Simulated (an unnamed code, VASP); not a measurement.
# PdS2 in two plane-wave programs, part 2 of 2

One calculation is typed for both programs; each brings its own data sets. How far apart do they land? The cell is taken from a series of runs on this material, whose earlier steps may have relaxed, scaled, displaced or heated it; both programs get it as it stands.

VASP 6.6.1 and the unnamed code.

So far: The structure; VASP: zone-centre phonons, PBEsol.

### Step 3. The unnamed code: zone-centre phonons, PBEsol

Level of this step: the unnamed code beside VASP: Kohn-Sham DFT, plane waves, PBEsol (unnamed code).

The unnamed code runs on its default PAW (the set named soft_2) files.

The same cell, functional, mesh and smearing now go to the unnamed code, which takes its cutoff from its data sets.

input.yaml

```yaml
crystal:
  lattice:
    - [3.8276359963, 0.0, 0.0]
    - [-1.9138179982, 3.3148300093, 0.0]
    - [0.0, 0.0, 30.0]
  atoms:
    - { symbol: Pd, position: [0.3333333333, 0.6666666667, 0.3333333333], spin: 1.0 }
    - { symbol: S, position: [0.6666666667, 0.3333333333, 0.3679734375] }
    - { symbol: S, position: [0.6666666667, 0.3333333333, 0.2986932292] }
  periodic: [true, true, false]
kpoints:
  mp_grid: { grid: [12, 12, 1] }
hamiltonian:
  xc: pbesol
scf:
  occupations: { method: gaussian, width: 0.05 }
output:
  eigenvalues: true
  populations: true
magnetization:
  spin_polarized: true
phonons:
  method: dfpt
```

Started as:

```sh
> dft run input.yaml --threads 8 --pin off --max-ram 14336MiB --backend cpu --events-out ev --progress --plain --runs-dir out
```

Numbers of over 12 decimals in the logs are rounded to 6 here.

The log of the run:

```text
Engine: dft, aarch64-unknown-linux-gnu
Pseudopotentials: kind: paw
Pseudopotential: Pd, paw, valence charge 18, recommended cutoff 420 eV (normal), Pd.paw
Pseudopotential: S, paw, valence charge 6, recommended cutoff 420 eV (normal), S.paw
Functional definition: PBEsol
  exchange = pbesol_x
  correlation = pbesol_c
Crystal: 3 atoms, lattice volume = 380.639 Å³
Basis set: ecut = 420 eV, 7445 PW (Γ), exchange–correlation on 54×54×432 points (8 copies of the dense FFT grid, shifted against one another)
Bands: 20, of which v1, the nominal top of the filled ones, is band 15 counted from 1 (14 counted from 0)
Symmetry: 12 space group operations
Space group: P-6m2 (ITA 187), of the structure as read, at distance tolerance 7.2e-5 Å
Magnetic group: BNS 187.209 (UNI 1439), of the structure as read, at distance tolerance 7.2e-5 Å
k-points: 19 of 144 (time reversal used)
Non-local potential: Pd, projectors of the file, l = 0: 2, l = 1: 2, l = 2: 2, l = 3: 1
Non-local potential: S, projectors of the file, l = 0: 2, l = 1: 2, l = 2: 2
PAW form: soft (Blöchl's): semilocal exchange-correlation on the pseudo side does not see the compensation charge
PAW frozen core: Pd, regenerated for the run's functional, and the local potential with it (the file was generated under x = pbe(κ = 0.804, μ = 0.219515), c = pbe(β = 0.066725))
PAW frozen core: S, regenerated for the run's functional, and the local potential with it (the file was generated under x = pbe(κ = 0.804, μ = 0.219515), c = pbe(β = 0.066725))
PAW one-centre angular grid: Pd, 590 points (default); XC on 64 Gauss nodes
PAW one-centre angular grid: S, 110 points (default); XC on 64 Gauss nodes
Initial density: superposition of atomic densities (neutral atoms: chi_scale 0, normalization atom)
Starting moments: Σ|m| = 1 μB on 1 of 3 sites
Initial wavefunctions: pseudopotential atomic-orbital guess
Functional: x = pbesol(κ = 0.804, μ = 0.123457), c = pbesol(β = 0.046)
SCF 1 converged in 15 iterations: F = -8676.271072 eV  dr2 = 4.20e-12
  greatest PAW one-centre occupation: 0.999 electrons in one spin orbital (limit 2), on the Pd atom at site 0 (counted from 0), in its partial waves of l = 0
Bands: 19, of which v1, the nominal top of the filled ones, is band 15 counted from 1 (14 counted from 0)
k-points: 43 of 144 (irreducible under 2 space group operations, time reversal used)
Initial density: read from a saved state, or passed on in memory by an earlier SCF of this step, an earlier step, the calling program or the single point that the run made first
Stability of the state it starts from, as read at its close in the collinear treatment: not read negative (Ritz values of 1 − χ₀K, real part plus size of imaginary part, from 0.70 to 0.76, by its mixing steps under the symmetry group of the SCF that read it); its run was given moments
iter 1 solved again at ethr=3.24e-7 eV; its pass at ethr=3.10e-3 eV (dr2=9.72e-5 eV) is discarded
SCF iter   1: F=—  HF=-8676.270984 eV  |F-HF|=—  |Δ(HF+E_count)|=         —  Δρ=3.42e-7 (↑3.42e-7 ↓3.42e-7)  dr2=1.61e-9  dr2_m=0.00e0  M=0.000 μB ∫|m|=0.000 μB  β_m=0.30  ethr=3.24e-7  ⟨swp⟩=5.1  Hψ=10904  notcnv=0
eigensolver tolerance schedule: the retry pair's looser diagonalisation over-reported the residual by 60192.54 of it (diagonalisation noise at an unbounded share of the residual, at the tolerance the schedule requests for it); recorded, not acted on — ethr = c·dr2/N_el stays at c = 1.0e-1
preconditioner: auto → LDOS  [metal: Δε(μ)=0.057 eV  Ē_g=8.710 eV  σ=0.050 eV  W_gap=0.50  n_scr=16 (ndim 8)  ℏωp=8.9 eV  f_vac=0.810  D(μ)=0.94/eV (n_scr^D=6)]
spin=Collinear: LDOS preconditioning applied to the charge; magnetization (m = ρ↑ − ρ↓) channel mixes plain (no charge-response kernel on spin).
SCF iter   2: F=—  HF=-8676.271072 eV  |F-HF|=—  |Δ(HF+E_count)|=   8.77e-5  Δρ=1.55e-7 (↑1.55e-7 ↓1.55e-7)  dr2=5.61e-10  dr2_m=0.00e0  M=0.000 μB ∫|m|=0.000 μB  β_m=0.25  ethr=5.38e-12  ⟨swp⟩=6.4  Hψ=3632  notcnv=0
SCF iter   3: F=—  HF=-8676.271072 eV  |F-HF|=—  |Δ(HF+E_count)|=  1.02e-10  Δρ=1.05e-7 (↑1.05e-7 ↓1.05e-7)  dr2=2.20e-10  dr2_m=0.00e0  M=0.000 μB ∫|m|=0.000 μB  β_m=0.36  ethr=1.87e-12  ⟨swp⟩=1.5  Hψ=1059  notcnv=0
SCF iter   4: F=—  HF=-8676.271072 eV  |F-HF|=—  |Δ(HF+E_count)|=  1.09e-11  Δρ=5.48e-8 (↑5.48e-8 ↓5.48e-8)  dr2=3.71e-11  dr2_m=0.00e0  M=0.000 μB ∫|m|=0.000 μB  β_m=0.35  ethr=1.00e-12  ⟨swp⟩=2.4  Hψ=1271  notcnv=0
SCF iter   5: F=—  HF=-8676.271072 eV  |F-HF|=—  |Δ(HF+E_count)|=  1.27e-11  Δρ=4.91e-8 (↑4.91e-8 ↓4.91e-8)  dr2=3.70e-11  dr2_m=0.00e0  M=0.000 μB ∫|m|=0.000 μB  β_m=0.58  ethr=1.00e-12  ⟨swp⟩=1.2  Hψ=842  notcnv=0
SCF iter   6: F=-8676.271072 eV  HF=-8676.271072 eV  |F-HF|=1.82e-12  |Δ(HF+E_count)|=  3.46e-11  Δρ=1.85e-8 (↑1.85e-8 ↓1.85e-8)  dr2=4.45e-12  dr2_m=0.00e0  M=0.000 μB ∫|m|=0.000 μB  ethr=1.00e-12  ⟨swp⟩=10.6  Hψ=5814  notcnv=0
SCF 2 converged in 6 iterations: F = -8676.271072 eV  dr2 = 4.45e-12
DFPT response loops at Γ: preconditioner auto → none (partly filled bands, converged f_vac=0.810); β = 0.30; Broyden in place of MSR1
SCF converged after 6 iterations
Magnetization: 0.0000 μB (15.0000 up, 15.0000 down)
Absolute magnetization: 0.0000 μB (∫|ρ↑−ρ↓|)
Spin contamination: 0.0000 ħ² per cell (⟨S²⟩ above its minimum at these occupations)
Per-site moments (μB) at R_I (Å): [(0.0, 1.007340), (0.0, 0.857343), (0.0, 0.857343)]
Free energy (F): -8676.271072 eV
Harris-Foulkes:  -8676.271072 eV  (|F-HF|=1.82e-12)
Internal energy: -8676.269893 eV  (E = F + TS)
E sigma→0 (E₀):  -8676.270482 eV
Entropy (-TS):   -0.001179 eV (-0.393 meV/atom)
Fermi energy:    -4.056916 eV
--- Per-component energies (eV) ---
  E_band       = -724.564412
  E_kinetic    = 726.215044
  E_local      = -45001.360902  (includes V_loc(G=0)·N_el)
  E_nonlocal   = 278.319858
  E_hartree    = 21998.153917
  E_xc         = -358.163597
  E_vxc        = -383.574165  (∫ρ·V_xc dr)
  E_paw        = -4853.863809  (= ΣΔE_a)
  E_vpaw       = -340.472250  (= ΣTr[D̂ρ^β])
  E_aug_tail   = 0.000214  (compensation charges beyond the density's cutoff)
  E_ewald      = 18534.002960
  E_core_change = 0.426423  (= ΣΔE_core)
  E_smearing   = -0.001179  (= −TS)
  E_closure    = -0.000000  (closes the sum)
  Σ components = -8676.271072   (vs F -8676.271072, Δ=0.00e0)
--- Band table (eV; the first three rows and the last of 86) ---
  k-point 0 ↑: bands = [... 11 lower, -6.1685, -4.0731, -4.0731, -4.0640, -4.0640, -3.1332, -2.6353, -0.2893]
  k-point 1 ↑: bands = [... 11 lower, -6.2127, -4.4286, -4.2531, -4.2257, -4.0075, -3.0610, -2.2390, -0.2069]
  k-point 2 ↑: bands = [... 11 lower, -6.3618, -5.0852, -4.6708, -4.6413, -3.8354, -2.8600, -1.5031, 0.0310]
  k-point 42 ↓: bands = [... 11 lower, -7.3638, -7.0808, -6.0910, -6.0203, -3.4396, -1.8837, 1.3394, 1.5455]
--- Phonons (Γ-DFPT): 4 representative perturbations + reference, on 43 of 144 k-points (Σ response iterations 15) ---
  k mesh reduced under 2 symmetry operations, with k and −k counted as one. Each operation leaves every solved perturbation unchanged. A smaller set is not used because it would not reduce the number of displacements times k-points to solve
  ASR residual: 2.623e-5 → 0.000e0 eV/Å²; symmetrization residual: 1.003e-5 eV/Å²
  ASR residual per site (eV/Å²): 1.94e-5 2.62e-5 2.62e-5
  Γ frequencies (cm⁻¹): -163.12 -163.12 -27.12 0.00 0.00 0.00 173.10 173.10 482.90
  non-analytic LO–TO correction: not included (Born effective charges unavailable; polar crystals: no LO–TO splitting at Γ)
--- Löwdin populations: 3 sites ---
  site symbol       q [e]    m [muB]
     0     Pd     17.1575     0.0000
     1      S      6.2463     0.0000
     2      S      6.2463     0.0000
  spilling = 0.011662 (of n_electrons = 30.000000)
```

Wall time 43 s (8 threads of Arm Neoverse V2, shared host); peak memory 2.3 GiB.

Reading the cycles: dr2 is the Hartree energy of the density residual (eV), the measure of convergence; HF is the Harris–Foulkes estimate of the energy, which meets the free energy F at convergence.

### Step 4. Differences

Known differences besides the potentials themselves: the unnamed code cuts the interaction across the vacuum, VASP repeats the sheet without a dipole correction; the data sets hold 30 valence electrons in the unnamed code (on its default PAW (the set named soft_2) files) and 22 in VASP; the cutoff is 420 eV in the unnamed code and 500 eV in VASP; the unnamed code makes its cores anew for this functional, VASP keeps those of its PBE data sets. Total energies have different zeros and are not compared.

Both answers:

| quantity | unnamed code | VASP | difference |
| --- | --- | --- | --- |
| optical mode 1 to 2 (imaginary, printed as negative) (cm⁻¹) | -163.1 | -163.2 | +0.1 |
| optical mode 3 (imaginary, printed as negative) (cm⁻¹) | -27.1 | 67.0 | -94.1 |
| optical mode 4 to 5 (cm⁻¹) | 173.1 | 175.1 | -1.16 % |
| optical mode 6 (cm⁻¹) | 482.9 | 475.9 | +1.47 % |

Modes are paired by rising frequency, not by their patterns, so a pair may set unlike modes beside each other; they are those without the splitting of longitudinal modes. Moments aren't recorded for both runs of this pair, so they may hold unlike magnetic states. Where the cell holds vacuum, a pressure given here is an average over it and none of the material.

### Step 5. Summary of results

| Property | Result |
| --- | --- |
| r.m.s. difference of the optical zone-centre modes, each program's sorted by frequency (zone-centre phonons, PBEsol) | 39 cm⁻¹ |
| difference in optical mode 6 (zone-centre phonons, PBEsol) | +1.5 % |

**Reading.** The r.m.s. difference of the optical zone-centre modes, each program's sorted by frequency is 39 cm⁻¹ (zone-centre phonons, PBEsol). The data sets hold unlike numbers of valence electrons (30 in the unnamed code and 22 in VASP), so part of the differences may come from the potentials. Among the rows given in per cent, the largest difference of the zone-centre phonons, PBEsol pair is in optical mode 6, +1.5 %. What causes the difference of the zone-centre phonons, PBEsol pair stays open here. How closely two codes agree says nothing of how well the functional describes the real material.

[Lines on the potential files, build, host, timing and source positions are cut from VASP's logs without a mark.]

[Logs are printed without paths, hosts, clocks, repeated set-up lines and the standing remarks that a program may print on its own settings, such as how far it seeks lower states.]

[Hosts, paths, dates, database ids (printed as entryN), source tags and the programs' standing remarks are cut or masked in the printed files.]

[VASP runs that did not converge can be left out without a line of their own.]
